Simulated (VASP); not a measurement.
Data:

```yaml
crystal:
  lattice:
    - [0.00000, 2.65582, 2.65582]
    - [2.65582, 0.00000, 2.65582]
    - [2.65582, 2.65582, 0.00000]
  atoms:
    - { symbol: Co, position: [0.00000, 0.00000, 0.00000] }
    - { symbol: Si, position: [0.25000, 0.25000, 0.25000] }
    - { symbol: Si, position: [0.75000, 0.75000, 0.75000] }
```

All values below come from PBEsol GGA, VASP's PBE PAW potentials (set 64) (plane waves; VASP). Settings: 480 eV cut-off, 14×14×14 Γ-centred mesh, first-order Methfessel-Paxton smearing of 0.10 eV, potentials Co Si.

Each row applies one change to this cell, which was relaxed at other settings and keeps the small stress of the first row; at a fixed cut-off the stress holds a Pulay part, so it need not integrate to ΔE exactly. Stress is in GPa, positive when the cell is compressed.

```csv
change,ΔE (meV/atom),σxx,σyy,σzz,"largest shear component, with its sign (GPa)",largest force (eV/Å)
none,0.0,0.14,0.14,0.14,0.00,0.000
biaxial strain of +0.5 % in the xy plane,0.7,-1.94,-1.94,-1.44,0.00,0.000
biaxial strain of -0.5 % in the xy plane,1.0,2.31,2.31,1.80,0.00,0.000
biaxial strain of +1.0 % in the xy plane,?,?,?,?,?,?
biaxial strain of -1.0 % in the xy plane,?,?,?,?,?,?
biaxial strain of -1.5 % in the xy plane,8.2,7.01,7.01,5.39,0.00,0.000
biaxial strain of -2.0 % in the xy plane,14.6,9.54,9.54,7.30,0.00,0.000
biaxial strain of -2.5 % in the xy plane,22.9,12.22,12.22,9.30,0.00,0.000
```

Q: What belongs in the gaps?

A: 
- biaxial strain of -1.0 % in the xy plane, ΔE (meV/atom): 3.7
- biaxial strain of -1.0 % in the xy plane, σxx: 4.60
- biaxial strain of -1.0 % in the xy plane, σyy: 4.60
- biaxial strain of -1.0 % in the xy plane, σzz: 3.56
- biaxial strain of -1.0 % in the xy plane, largest shear component, with its sign (GPa): 0.00
- biaxial strain of -1.0 % in the xy plane, largest force (eV/Å): 0.000
- biaxial strain of +1.0 % in the xy plane, ΔE (meV/atom): 2.9
- biaxial strain of +1.0 % in the xy plane, σxx: -3.91
- biaxial strain of +1.0 % in the xy plane, σyy: -3.91
- biaxial strain of +1.0 % in the xy plane, σzz: -2.93
- biaxial strain of +1.0 % in the xy plane, largest shear component, with its sign (GPa): 0.00
- biaxial strain of +1.0 % in the xy plane, largest force (eV/Å): 0.000

Failed runs are left out, and for metals the shear rows, which the mesh's noise covers.

The compound is CoSi2 in the fluorite structure. The run is not spin-polarised, so no magnetic state was tried. The electron count is odd and the run is not spin-polarised, which forces a metal.
